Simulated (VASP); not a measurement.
Input:

```
CELL_PARAMETERS angstrom
      0.00000     3.18015     3.18015
      3.18015     0.00000     3.18015
      3.18015     3.18015     0.00000
ATOMIC_POSITIONS crystal
  Mg 0.25000 0.25000 0.25000
  Mg 0.75000 0.75000 0.75000
  Si 0.00000 0.00000 0.00000
```

Calculation: PBE GGA, VASP's PBE PAW potentials (set 64) (plane waves; VASP). Numerical set-up: 480 eV cut-off, 8×8×8 Γ-centred mesh, Gaussian smearing of 0.050 eV, potentials Mg Si.

Each row applies one change to this cell, which was relaxed at other settings and keeps the small stress of the first row; at a fixed cut-off the stress holds a Pulay part, so it need not integrate to ΔE exactly. Stress is in GPa, positive when the cell is compressed; gaps are those on the k-mesh, and 0.00 means metallic.

```json
[
 {"change": "none", "ΔE (meV/atom)": "0.0", "σxx": "-0.02", "σyy": "-0.02", "σzz": "-0.02", "largest shear component, with its sign (GPa)": "0.00", "gap (eV)": "0.21"},
 {"change": "biaxial strain of +1.0 % in the xy plane", "ΔE (meV/atom)": "1.9", "σxx": "-1.36", "σyy": "-1.36", "σzz": "-0.46", "largest shear component, with its sign (GPa)": "0.00", "gap (eV)": "0.18"},
 {"change": "shear strain γ_xz = -3.0 % with the ions relaxed", "ΔE (meV/atom)": "2.7", "σxx": "0.03", "σyy": "0.01", "σzz": "0.03", "largest shear component, with its sign (GPa)": "1.34", "gap (eV)": "0.02"},
 {"change": "biaxial strain of -1.5 % in the xy plane", "ΔE (meV/atom)": "4.3", "σxx": "2.23", "σyy": "2.23", "σzz": "0.76", "largest shear component, with its sign (GPa)": "0.00", "gap (eV)": "0.13"},
 {"change": "uniaxial strain of -3.0 % along y", "ΔE (meV/atom)": "7.3", "σxx": "0.79", "σyy": "3.69", "σzz": "0.79", "largest shear component, with its sign (GPa)": "0.00", "gap (eV)": "0.00"},
 {"change": "uniaxial strain of +1.5 % along z", "ΔE (meV/atom)": "1.8", "σxx": "-0.35", "σyy": "-0.35", "σzz": "-1.72", "largest shear component, with its sign (GPa)": "0.00", "gap (eV)": "0.19"},
 {"change": "shear strain γ_xz = -1.5 % with the ions relaxed", "ΔE (meV/atom)": "0.7", "σxx": "-0.01", "σyy": "-0.01", "σzz": "-0.01", "largest shear component, with its sign (GPa)": "0.68", "gap (eV)": "0.13"}
]
```

Failed runs are left out, and for metals the shear rows, which the mesh's noise covers.

The compound is Mg2Si in the antifluorite structure.
